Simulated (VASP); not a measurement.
# KHg (I4/mmm) in VASP: notebook

Runs on KHg. Level: PBE. Tasks: relaxation of cell and atoms, single point.

Everything below comes from runs of VASP 6.6.1. Logs are shortened: lines on timing, memory, paths and dates and some standing lists are left out, and cuts for length are marked.

### Step 1. The cell of the first run

It takes space group I4/mmm (No. 139, tetragonal). The conventional cell has a = 5.031 Å, b = 5.031 Å, c = 6.022 Å, α = 90.00°, β = 90.00°, γ = 90.00°. K (site symmetry 4/mmm) has 6 Hg at 3.01 to 3.56 Å within 4.0 Å. Within 4.0 Å of Hg (site symmetry 4/mmm) lie 6 K at 3.01 to 3.56 Å.

The cell was generated, and may not be a known phase.

### Step 2. Relaxation of cell and atoms, PBE

Input file INCAR:

```
SYSTEM = KHg
PREC = Accurate
ENCUT = 600
EDIFF = 1E-6
ISMEAR = 0
SIGMA = 0.1
LREAL = .False.
LASPH = .True.
NELM = 100
ALGO = Normal
ISIF = 3
LWAVE = .False.
LCHARG = .False.
GGA = PE
IBRION = 2
NSW = 90
EDIFFG = -0.04
```

Input file KPOINTS:

```
regular mesh
0
Gamma
  6 6 6
  0 0 0
```

Input file POSCAR:

```
KHg
1.0
   -2.5155435400      2.5155435400      3.0108698300
    2.5155435400     -2.5155435400      3.0108698300
    2.5155435400      2.5155435400     -3.0108698300
K Hg
1 1
Direct
    0.0000000000      0.0000000000      0.0000000000
    0.5000000000      0.5000000000      0.0000000000
```

Potentials or basis: VASP PAW PBE potentials, release 64 (K_sv, Hg).

Started as:

```sh
$ cat potpaw_PBE.64/K_sv/POTCAR potpaw_PBE.64/Hg/POTCAR > POTCAR
$ mpirun -np 1 vasp_std > vasp.out
```

OUTCAR:

```text
SYSTEM = KHg
   PREC = Accurate
   ENCUT = 600
   EDIFF = 1E-6
   ISMEAR = 0
   LREAL = .False.
   LASPH = .True.
   NELM = 100
   ISIF = 3
   GGA = PE
   IBRION = 2
   NSW = 90
   EDIFFG = -0.04

 ion  position               nearest neighbor table
   1  0.000  0.000  0.000-   2 3.01   2 3.01   2 3.56   2 3.56   2 3.56   2 3.56
   2  0.500  0.500  0.000-   1 3.01   1 3.01   1 3.56   1 3.56   1 3.56   1 3.56

  LATTYP: Found a body centered tetragonal cell.
 ALAT       =     5.0310870800
 C/A-ratio  =     1.1969062678

  Lattice vectors:

 A1 = (  -2.5155435400,   2.5155435400,   3.0108698300)
 A2 = (   2.5155435400,  -2.5155435400,   3.0108698300)
 A3 = (   2.5155435400,   2.5155435400,  -3.0108698300)

Analysis of symmetry for initial positions (statically):
=====================================================================
 Subroutine PRICEL returns:
 Original cell was already a primitive cell.

 Routine SETGRP: Setting up the symmetry group for a
 body centered tetragonal supercell.

 Subroutine GETGRP returns: Found 16 space group operations
 (whereof 16 operations were pure point group operations)
 out of a pool of 16 trial point group operations.

The static configuration has the point symmetry D_4h.

Analysis of symmetry for dynamics (positions and initial velocities):
=====================================================================
 Subroutine PRICEL returns:
 Original cell was already a primitive cell.

 Routine SETGRP: Setting up the symmetry group for a
 body centered tetragonal supercell.

 Subroutine GETGRP returns: Found 16 space group operations
 (whereof 16 operations were pure point group operations)
 out of a pool of 16 trial point group operations.

The dynamic configuration has the point symmetry D_4h.

 Subroutine INISYM returns: Found 16 space group operations
 (whereof 16 operations are pure point group operations),
 and found     1 'primitive' translations

----------------------------------------------------------------------------------------

                                     Primitive cell

  volume of cell :      76.2106

  direct lattice vectors                    reciprocal lattice vectors
    -2.515543540  2.515543540  3.010869830     0.000000000  0.198764200  0.166064967
     2.515543540 -2.515543540  3.010869830     0.198764200  0.000000000  0.166064967
     2.515543540  2.515543540 -3.010869830     0.198764200  0.198764200  0.000000000

  length of vectors
     4.660606799  4.660606799  4.660606799     0.259007299  0.259007299  0.281095028

  position of ions in fractional coordinates (direct lattice)
     0.000000000  0.000000000  0.000000000
     0.500000000  0.500000000  0.000000000

  ion indices of the primitive-cell ions
   primitive index   ion index
                 1           1
                 2           2

----------------------------------------------------------------------------------------

 KPOINTS: regular mesh

Automatic generation of k-mesh.
 Grid dimensions read from file:
 generate k-points for:    6    6    6

 Generating k-lattice:

  Cartesian coordinates                     Fractional coordinates (reciprocal lattice)
     0.000000000  0.033127367  0.027677495     0.166666667  0.000000000  0.000000000
     0.033127367  0.000000000  0.027677495     0.000000000  0.166666667  0.000000000
     0.033127367  0.033127367  0.000000000     0.000000000  0.000000000  0.166666667

  Length of vectors
     0.043167883  0.043167883  0.046849171

  Shift w.r.t. Gamma in fractional coordinates (k-lattice)
     0.000000000  0.000000000  0.000000000

 Subroutine IBZKPT returns following result:
 ===========================================

 Found     30 irreducible k-points:

 Following reciprocal coordinates:
            Coordinates               Weight
  0.000000  0.000000  0.000000      1.000000
  0.166667 -0.000000  0.000000      8.000000
  0.333333 -0.000000  0.000000      8.000000
  0.500000  0.000000  0.000000      4.000000
  0.166667  0.166667 -0.000000      8.000000
  0.333333  0.166667  0.000000     16.000000
[... 16 lines left out ...]
 -0.333333 -0.333333  0.166667      8.000000
 -0.166667 -0.333333  0.166667      8.000000
 [... further k-points ...]
   k-points           NKPTS =     30   k-points in BZ     NKDIM =     30   number of bands    NBANDS=     14
   number of dos      NEDOS =    301   number of ions     NIONS =      2
   total plane-waves  NPLWV =  64000
   dimension x,y,z NGX =    40 NGY =   40 NGZ =   40
   dimension x,y,z NGXF=    80 NGYF=   80 NGZF=   80
   ions per type =               1   1
   NGX,Y,Z   is equivalent  to a cutoff of  14.27, 14.27, 14.27 a.u.
   NGXF,Y,Z  is equivalent  to a cutoff of  28.54, 28.54, 28.54 a.u.
 SYSTEM =  KHg
   PREC   = accura    normal or accurate (medium, high low for compatibility)
   ISTART =      0    job   : 0-new  1-cont  2-samecut
   ICHARG =      2    charge: 1-file 2-atom 10-const
   ISPIN  =      1    spin polarized calculation?
   LNONCOLLINEAR =      F non collinear calculations
   LSORBIT =      F    spin-orbit coupling
   LASPH  =      T    aspherical Exc in radial PAW
   ENCUT  =  600.0 eV  44.10 Ry    6.64 a.u.   9.31  9.31  9.31*2*pi/ulx,y,z
   NELM   =    100;   NELMIN=  2; NELMDL= -5     # of ELM steps
   EDIFF  = 0.1E-05   stopping-criterion for ELM
   LREAL  =      F    real-space projection
   EDIFFG = -.4E-01   stopping-criterion for IOM
   NSW    =     90    number of steps for IOM
   IBRION =      2    ionic relax: 0-MD 1-quasi-New 2-CG
   NFREE  =      1    steps in history (QN), initial steepest desc. (CG)
   ISIF   =      3    stress and relaxation
   ISYM   =      2    0-nonsym 1-usesym 2-fastsym
   POTIM  = 0.5000    time-step for ionic-motion
   TEBEG  =    0.0;   TEEND  =   0.0 temperature during run
   PSTRESS=    0.0 pullay stress
   NELECT =      21.0000    total number of electrons
   NUPDOWN=      -1.0000    fix difference up-down
   EMIN   =  10.00;   EMAX   =-10.00  energy-range for DOS
   EFERMI =   0.00;   METHOD = LEGACY
   ISMEAR =     0;   SIGMA  =   0.10  broadening in eV -4-tet -1-fermi 0-gaus
   EFERMI_NEDOS =   21; number of points for ismear=-14 and -15
   IALGO  =     38    algorithm
   IMIX   =      4    mixing-type and parameters
     AMIX     =   0.40;   BMIX     =  1.00
     AMIX_MAG =   1.60;   BMIX_MAG =  1.00
  volume/ion in A,a.u.               =      38.11       257.15
  Fermi-wavevector in a.u.,A,eV,Ry     =   1.065310  2.013144 15.441056  1.134886
  Thomas-Fermi vector in A             =   2.200857
   LORBIT       =      0    0 simple, 1 ext, 2 COOP (PROOUT), +10 PAW based schemes
   GGA     = PE    functional components
   LHFCALC =     F    Hartree Fock is set to
   AEXX    =    0.0000 exact exchange contribution
   IVDW    =     0    specifies the selected vdW correction
   LEPSILON=     F    determine dielectric tensor
   LRPA    =     F    only Hartree local field effects (RPA)
 conjugate gradient relaxation of ions
 non-spin polarized calculation
 Gauss-broadening in eV      SIGMA  =   0.10
  energy-cutoff  :      600.00
  volume of cell :       76.21
 maximum number of plane-waves:      2563
 NGX is ok and might be reduce to    40
   NGX = 19   NGY = 19   NGZ = 19

--------------------------------------- Ionic step        1  -------------------------------------------

 number of electron      21.0000002 magnetization

 Free energy of the ion-electron system (eV)
  ---------------------------------------------------
  ext. energy  EPLUGINS =         0.00000000
  ---------------------------------------------------
  free energy    TOTEN  =        -1.21370323 eV

  energy without entropy =       -1.20278266  energy(sigma->0) =       -1.20824294

------------------------ aborting loop because EDIFF is reached ----------------------------------------

  FORCE on cell =-STRESS in cart. coord.  units (eV):
  Direction    XX          YY          ZZ          XY          YZ          ZX
  --------------------------------------------------------------------------------------
  -------------------------------------------------------------------------------------
  Total        0.1789685      0.1789685      4.0389431      0.0000000     -0.0000000      0.0000000
  in kB        3.7624561      3.7624561     84.9107487      0.0000000     -0.0000000      0.0000000
  external PRESSURE =      30.8118869 kB  Pullay stress =       0.0000000 kB
[... 129 lines left out ...]
  energy  without entropy=       -1.4657952141  energy(sigma->0) =       -1.47475883

--------------------------------------- Ionic step        5  -------------------------------------------

 number of electron      21.0000002 magnetization

 Free energy of the ion-electron system (eV)
  ---------------------------------------------------
  ext. energy  EPLUGINS =         0.00000000
  ---------------------------------------------------
  free energy    TOTEN  =        -1.48812612 eV

  energy without entropy =       -1.47047006  energy(sigma->0) =       -1.47929809

 E-fermi :   0.4700     XC(G=0):  -7.1309

 val. band max:        0.4395563442   @ k =   0.5000   0.3333   0.0000
 cond. band min:       0.5091002499   @ k =  -0.3333   0.3333   0.1667
 fundamental gap:      0.0695439057
 Fermi energy:         0.4700160634

 k-point     1 :       0.0000    0.0000    0.0000
  band No.  band energies     occupation
      1     -31.0409      2.00000
      2     -14.5256      2.00000
      3     -14.5256      2.00000
      4     -14.5247      2.00000
      5      -6.7484      2.00000
      6      -6.7465      2.00000
      7      -6.7202      2.00000
      8      -6.7183      2.00000
      9      -6.7183      2.00000
     10      -4.9015      2.00000
     11       4.1832      0.00000
     12       4.1851      0.00000
     13       4.1851      0.00000
     14       4.7827      0.00000
[... 375 lines left out ...]
 k-point    24 :      -0.1667   -0.3333    0.1667
  band No.  band energies     occupation
      1     -31.0399      2.00000
      2     -14.5507      2.00000
      3     -14.5333      2.00000
      4     -14.5327      2.00000
      5      -6.7320      2.00000
      6      -6.7320      2.00000
      7      -6.7247      2.00000
      8      -6.6886      2.00000
      9      -6.6836      2.00000
     10      -4.2478      2.00000
     11       0.9032      0.00000
     12       2.4627      0.00000
     13       2.8371      0.00000
     14       4.4810      0.00000

 [... further k-points ...]

------------------------ aborting loop because EDIFF is reached ----------------------------------------

  FORCE on cell =-STRESS in cart. coord.  units (eV):
  Direction    XX          YY          ZZ          XY          YZ          ZX
  --------------------------------------------------------------------------------------
  -------------------------------------------------------------------------------------
  Total       -0.0357565     -0.0357565     -0.0546262      0.0000000     -0.0000000      0.0000000
  in kB       -0.6190214     -0.6190214     -0.9456959      0.0000000     -0.0000000      0.0000000
  external PRESSURE =      -0.7279129 kB  Pullay stress =       0.0000000 kB
[... 17 lines left out ...]
  FREE ENERGIE OF THE ION-ELECTRON SYSTEM (eV)
  ---------------------------------------------------
  free  energy   TOTEN  =        -1.4881261174 eV

  energy  without entropy=       -1.4704700587  energy(sigma->0) =       -1.47929809

 reached required accuracy - stopping structural energy minimisation
```

It took 3.8 min on 1 thread of Intel Xeon Platinum 8488C (Sapphire Rapids), shared host; peak memory 0.26 GiB.

Results:

```yaml
Free_energy: -1.4881 eV
Relaxed_volume: 46.27 Å³/atom
Relaxed_cell: a = 5.079 Å, b = 5.079 Å, c = 5.079 Å, α = 120.06°, β = 120.06°, γ = 89.90°
Space_group_after_relaxing_to_0.1_Å: Fm-3m (No. 225)
Energy_gained_by_relaxing: 137.2 meV/atom
Ionic_steps: 5
Pressure_after_relaxing: -0.1 GPa
Band_gap_on_the_k_mesh: zero (an odd number of electrons rules out a gap without spin polarisation)
```

The path:
```csv
step,energy change (eV),largest force (eV/Å),pressure (GPa),volume (Å³)
1,0.0000,0.0000,3.08,76.21
2,-0.2314,0.0000,0.89,84.36
3,-0.2638,0.0000,0.37,87.90
4,-0.2700,0.0000,-0.24,95.06
5,-0.2744,0.0000,-0.07,92.55
```

Final structure:
```
K Hg
1.0
    -2.53714    2.53714    3.59427
     2.53714   -2.53714    3.59427
     2.53714    2.53714   -3.59427
K Hg
1 1
Direct
  0.00000 0.00000 0.00000
  0.50000 0.50000 0.00000
```

Levels at points of the mesh, in eV from the Fermi level:
```tsv
k point	band 8	band 9	band 10	band 11	band 12	band 13
(0.00, 0.00, 0.00)	-7.19	-7.19	-5.37	3.71	3.72	3.72
(0.50, 0.00, 0.00)	-7.14	-7.14	-4.29	-0.84	2.09	2.10
(0.50, 0.50, 0.00)	-7.13	-7.13	-4.24	-0.15	2.00	2.00
(0.50, 0.50, 0.50)	-7.13	-7.13	-4.24	-0.16	2.01	2.01
```

Caveat: the volume moved by over 15 % at a fixed basis, so the end points are rough; spin-orbit coupling is left out, which moves the levels of the heavy elements.

[end of part 1 of 2]

The gap in the log of VASP goes by the Fermi energy; the results here count the filled bands.